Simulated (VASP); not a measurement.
A convergence study with VASP on SrTe (rock salt): a few settings are varied, all else stays as given below, so the limit is that of these other settings. The cell's lengths are 1 % over those of the tabulated start and one atom is moved, so it is off equilibrium.

```
CELL_PARAMETERS angstrom
      0.00000     3.36330     3.36330
      3.36330     0.00000     3.36330
      3.36330     3.36330     0.00000
ATOMIC_POSITIONS crystal
  Sr 0.00000 0.00000 0.00000
  Te 0.49099 0.50901 0.50901
```

All values below come from PBE GGA, VASP's PBE PAW potentials (set 64) (plane waves; VASP). The last row used: ADDGRID = .TRUE., 500 eV cut-off, 8×8×8 Γ-centred mesh, Gaussian smearing of 0.050 eV, potentials Sr_sv Te.

Gaps are read on the run's mesh, which can miss a band edge.

```
setting                                         E (eV/atom)  pressure (GPa)  largest force (eV/Å)  gap on the mesh (eV)  plane waves
----------------------------------------------  -----------  --------------  --------------------  --------------------  -----------
ADDGRID = unset, ENCUT = 200, PREC = Low            -4.1365           -0.20                 0.141                 1.772          531
ADDGRID = unset, ENCUT = 200, PREC = Normal         -4.1363           -0.21                 0.143                 1.772          531
ADDGRID = .TRUE., ENCUT = 200, PREC = Normal        -4.1363           -0.21                 0.142                 1.772          531
ADDGRID = .TRUE., ENCUT = 200, PREC = Accurate      -4.1360           -0.22                 0.142                 1.772          531
ADDGRID = unset, ENCUT = 300, PREC = Low            -4.1323           -0.05                 0.141                 1.774          934
ADDGRID = unset, ENCUT = 300, PREC = Normal         -4.1322           -0.05                 0.143                 1.774          934
ADDGRID = .TRUE., ENCUT = 300, PREC = Normal        -4.1322           -0.05                 0.143                 1.774          934
ADDGRID = .TRUE., ENCUT = 300, PREC = Accurate      -4.1321           -0.05                 0.143                 1.774          934
ADDGRID = unset, ENCUT = 400, PREC = Low            -4.1315           -0.02                 0.141                 1.774         1411
ADDGRID = unset, ENCUT = 400, PREC = Normal         -4.1314           -0.02                 0.143                 1.774         1411
ADDGRID = .TRUE., ENCUT = 400, PREC = Normal        -4.1314           -0.02                 0.143                 1.774         1411
ADDGRID = .TRUE., ENCUT = 400, PREC = Accurate      -4.1314           -0.02                 0.143                 1.774         1411
ADDGRID = unset, ENCUT = 500, PREC = Low            -4.1323            0.00                 0.143                 1.774         1964
ADDGRID = unset, ENCUT = 500, PREC = Normal         -4.1322            0.00                 0.143                 1.774         1964
ADDGRID = .TRUE., ENCUT = 500, PREC = Normal        -4.1322            0.00                 0.143                 1.774         1964
ADDGRID = .TRUE., ENCUT = 500, PREC = Accurate      -4.1322            0.00                 0.143                 1.774         1964
```

Left out are rungs that failed or repeat a setting and relaxations that didn't move; long series are thinned to 24 rows.

The compound is SrTe in the rock salt structure. The cell was not relaxed at this level, it is distorted from the ideal structure.
